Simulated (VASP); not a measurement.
Output of a VASP run:

OUTCAR:
```
 ion  position               nearest neighbor table
   1  0.000  0.000  0.000-
   2  0.500  0.500  0.500-   3 2.24   4 2.24   5 2.24   5 2.24   4 2.24   3 2.24
   3  0.000  0.500  0.500-   2 2.24   2 2.24
   4  0.500  0.000  0.500-   2 2.24   2 2.24
   5  0.500  0.500  0.000-   2 2.24   2 2.24
  LATTYP: Found a simple cubic cell.
 ALAT       =     4.4748396762
 Subroutine PRICEL returns:
 Original cell was already a primitive cell.
 Subroutine GETGRP returns: Found 48 space group operations
The static configuration has the point symmetry O_h .
The dynamic configuration has the point symmetry O_h .
The overall configuration has the point symmetry O_h .
 Subroutine INISYM returns: Found 48 space group operations
 Subroutine IBZKPT returns following result:
 Found     10 irreducible k-points:

 Following reciprocal coordinates:
            Coordinates               Weight
  0.000000  0.000000  0.000000      1.000000
  0.200000  0.000000  0.000000      6.000000
  0.400000  0.000000  0.000000      6.000000
  0.200000  0.200000  0.000000     12.000000
  0.400000  0.200000  0.000000     24.000000
  0.400000  0.400000  0.000000     12.000000
  0.200000  0.200000  0.200000      8.000000
  0.400000  0.200000  0.200000     24.000000
  0.400000  0.400000  0.200000     24.000000
  0.400000  0.400000  0.400000      8.000000
   k-points           NKPTS =     10   k-points in BZ     NKDIM =     10   number of bands    NBANDS=     50
   number of dos      NEDOS =    301   number of ions     NIONS =      5
   total plane-waves  NPLWV =  46656
   dimension x,y,z NGX =    36 NGY =   36 NGZ =   36
   dimension x,y,z NGXF=    72 NGYF=   72 NGZF=   72
   ions per type =               1   1   3
   PREC   = accura    normal or accurate (medium, high low for compatibility)
   ISTART =      0    job   : 0-new  1-cont  2-samecut
   ICHARG =      2    charge: 1-file 2-atom 10-const
   ISPIN  =      1    spin polarized calculation?
   LNONCOLLINEAR =      T non collinear calculations
   LSORBIT =      T    spin-orbit coupling
   INIWAV =      1    electr: 0-lowe 1-rand  2-diag
   ENCUT  =  520.0 eV  38.22 Ry    6.18 a.u.   8.32  8.32  8.32*2*pi/ulx,y,z
   NELM   =    100;   NELMIN=  2; NELMDL= -5     # of ELM steps
   EDIFF  = 0.1E-05   stopping-criterion for ELM
   LREAL  =      F    real-space projection
   NLSPLINE    = F    spline interpolate recip. space projectors
   LMAXMIX     =    4 max onsite mixed and CHGCAR
   VOSKOWN=      0    Vosko Wilk Nusair interpolation
   EDIFFG = 0.1E-04   stopping-criterion for IOM
   NSW    =      0    number of steps for IOM
   NBLOCK =      1;   KBLOCK =      1    inner block; outer block
   IBRION =     -1    ionic relax: 0-MD 1-quasi-New 2-CG
   NFREE  =      0    steps in history (QN), initial steepest desc. (CG)
   ISIF   =      2    stress and relaxation
   ISYM   =      2    0-nonsym 1-usesym 2-fastsym
   TEIN   =    0.0    initial temperature
   TEBEG  =    0.0;   TEEND  =   0.0 temperature during run
   SMASS  =  -3.00    Nose mass-parameter (am)
   PSTRESS=    0.0 pullay stress
   NELECT =      42.0000    total number of electrons
   EFERMI =   0.00;   METHOD = LEGACY
   ISMEAR =     0;   SIGMA  =   0.05  broadening in eV -4-tet -1-fermi 0-gaus
   IALGO  =     38    algorithm
   LDIAG  =      T    sub-space diagonalisation (order eigenvalues)
   IMIX   =      4    mixing-type and parameters
     AMIX     =   0.40;   BMIX     =  1.00
     AMIX_MAG =   1.60;   BMIX_MAG =  1.00
     AMIN     =   0.10
   GGA     = PS    functional components
   VOSKOWN =     0    Vosko Wilk Nusair interpolation
   LHFCALC =     F    Hartree Fock is set to
   LHFONE  =     F    Hartree Fock one center treatment
   AEXX    =    0.0000 exact exchange contribution
   IVDW    =     0    specifies the selected vdW correction
   LEPSILON=     F    determine dielectric tensor
   LRPA    =     F    only Hartree local field effects (RPA)
  energy-cutoff  :      520.00
  volume of cell :       89.61
...
```

### OSZICAR
```
       N       E                     dE             d eps       ncg     rms          rms(c)
DAV:   1     0.349615262277E+03    0.34962E+03   -0.22783E+04  1000   0.162E+03
DAV:   2     0.201898387670E+01   -0.34760E+03   -0.34008E+03  1194   0.387E+02
DAV:   3    -0.226096776094E+02   -0.24629E+02   -0.24532E+02  1148   0.109E+02
DAV:   4    -0.228655054833E+02   -0.25583E+00   -0.25546E+00  1136   0.121E+01
DAV:   5    -0.228680726408E+02   -0.25672E-02   -0.25659E-02  1142   0.113E+00    0.119E+01
DAV:   6    -0.204076946258E+02    0.24604E+01   -0.98015E+00  1300   0.451E+01    0.867E+00
DAV:   7    -0.204565933954E+02   -0.48899E-01   -0.15396E+00  1048   0.946E+00    0.563E+00
DAV:   8    -0.204369533473E+02    0.19640E-01   -0.51523E-01  1078   0.615E+00    0.149E+00
DAV:   9    -0.204018316898E+02    0.35122E-01   -0.13523E-01  1134   0.334E+00    0.397E-01
DAV:  10    -0.204025598812E+02   -0.72819E-03   -0.18880E-02  1084   0.105E+00    0.185E-01
DAV:  11    -0.204027032549E+02   -0.14337E-03   -0.26935E-04  1216   0.143E-01    0.893E-02
DAV:  12    -0.204028484831E+02   -0.14523E-03   -0.11270E-04  1096   0.109E-01    0.468E-02
DAV:  13    -0.204028522904E+02   -0.38073E-05   -0.59042E-05  1126   0.593E-02    0.107E-02
DAV:  14    -0.204028534942E+02   -0.12037E-05   -0.42510E-06  1096   0.159E-02    0.626E-03
DAV:  15    -0.204028527851E+02    0.70909E-06   -0.19688E-06   846   0.126E-02
   1 F= -.20402853E+02 E0= -.20402853E+02  d E =-.642595E-13  mag=     0.0000    -0.0000     0.0000
       N       E                     dE             ncg
       N       E                     dE             ncg
       N       E                     dE             ncg
       N       E                     dE             ncg
       N       E                     dE             ncg
```

OUTCAR:
```
------------------------ aborting loop because EDIFF is reached ----------------------------------------
  FORCE on cell =-STRESS in cart. coord.  units (eV):
  Direction    XX          YY          ZZ          XY          YZ          ZX
  --------------------------------------------------------------------------------------
  Total       -0.0943660     -0.0943660     -0.0943660     -0.0000000      0.0000000      0.0000000
  in kB       -1.6873058     -1.6873058     -1.6873058     -0.0000000      0.0000000      0.0000000
  external PRESSURE =      -1.6873058 kB  Pullay stress =       0.0000000 kB
  volume of cell :       89.61
      direct lattice vectors                 reciprocal lattice vectors
     4.474839676  0.000000000  0.000000000     0.223471693  0.000000000  0.000000000
     0.000000000  4.474839676  0.000000000     0.000000000  0.223471693  0.000000000
     0.000000000  0.000000000  4.474839676     0.000000000  0.000000000  0.223471693
  FREE ENERGIE OF THE ION-ELECTRON SYSTEM (eV)
  ---------------------------------------------------
  free  energy   TOTEN  =       -20.4028527851 eV

  energy  without entropy=      -20.4028527851  energy(sigma->0) =      -20.40285279

 Ion:    1  E_soc:     -0.3255036

 Ion:    2  E_soc:     -0.0474388

 Ion:    3  E_soc:     -0.0005836

 Ion:    4  E_soc:     -0.0005836

 Ion:    5  E_soc:     -0.0005836
```
(Selected blocks of OUTCAR.)

File POSCAR:
```
CsCdF3
1
    4.4748396762     0.0000000000     0.0000000000
    0.0000000000     4.4748396762     0.0000000000
    0.0000000000     0.0000000000     4.4748396762
Cs Cd F
1 1 3
Direct
  0.0000000000   0.0000000000   0.0000000000
  0.5000000000   0.5000000000   0.5000000000
  0.0000000000   0.5000000000   0.5000000000
  0.5000000000   0.0000000000   0.5000000000
  0.5000000000   0.5000000000   0.0000000000
```

Reconstruct the remaining input files.

Several could match; the one computed here: the input of the run itself, PBEsol GGA with spin-orbit coupling, plane waves, VASP's PBE PAW potentials (set 64).

### KPOINTS
```
Automatic
0
Gamma
  5 5 5
```

INCAR:
```
SYSTEM = CsCdF3
PREC = Accurate
ENCUT = 520
EDIFF = 1E-6
NELM = 100
ALGO = Normal
LREAL = .FALSE.
LASPH = .TRUE.
ISMEAR = 0
SIGMA = 0.05
GGA = PS
LMAXMIX = 4
LWAVE = .FALSE.
LCHARG = .FALSE.
LSORBIT = .TRUE.
MAGMOM = 0 0 0 0 0 0 0 0 0 0 0 0 0 0 0
GGA_COMPAT = .FALSE.
```

### KPOINTS_OPT
```
k-points along high-symmetry lines
8
Line-mode
Reciprocal
  0.000000   0.000000   0.000000 ! GAMMA
  0.000000   0.500000   0.000000 ! X

  0.000000   0.500000   0.000000 ! X
  0.500000   0.500000   0.000000 ! M

  0.500000   0.500000   0.000000 ! M
  0.000000   0.000000   0.000000 ! GAMMA

  0.000000   0.000000   0.000000 ! GAMMA
  0.500000   0.500000   0.500000 ! R

  0.500000   0.500000   0.500000 ! R
  0.000000   0.500000   0.000000 ! X

  0.500000   0.500000   0.500000 ! R
  0.500000   0.500000   0.000000 ! M
```

POTCAR, in this order: Cs_sv Cd F (PBE.64 set). Program: vasp_ncl.

The structure comes from a computed database's CsCdF3 entry (Pm-3m); how it stands against other phases isn't given here. It was relaxed first.
